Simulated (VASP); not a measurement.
A cell of CdI$_{2}$ (1T layered) near equilibrium:

```
CELL_PARAMETERS angstrom
      2.11072    -3.65587     0.00000
      2.11072     3.65587     0.00000
      0.00000     0.00000     6.85359
ATOMIC_POSITIONS crystal
  Cd 0.00000 0.00000 0.00000
  I  0.33333 0.66667 0.24859
  I  0.66667 0.33333 0.75141
```

Level of theory: PBEsol GGA, VASP's PBE PAW potentials (set 64) (plane waves; VASP).

Without a dispersion term in the relaxation, distances and binding between the weakly bound layers, chains or molecules are unreliable, and so is what depends on them. Unless said otherwise, spin-orbit coupling is left out, though it shifts the bands of the heavy elements here.

```tsv
run	ΔE (meV/atom)	σxx	σyy	σzz	largest shear component, with its sign (GPa)	gap (eV)
as it is	0.0	0.19	0.19	0.26	0.00	2.32
after one change	3.6	-0.56	-1.27	-0.48	-0.02	2.24
```
Stress is in GPa, positive when the cell is compressed; gaps are those on the k-mesh, and 0.00 means metallic.

### Question
Which change was made?
A) isotropic strain of +2.0 %
B) isotropic strain of -1.5 % with the ions relaxed
C) uniaxial strain of +3.0 % along y
D) isotropic strain of -2.0 %

### Answer
C, uniaxial strain of +3.0 % along y

The compound is CdI2 in the 1T layered structure.
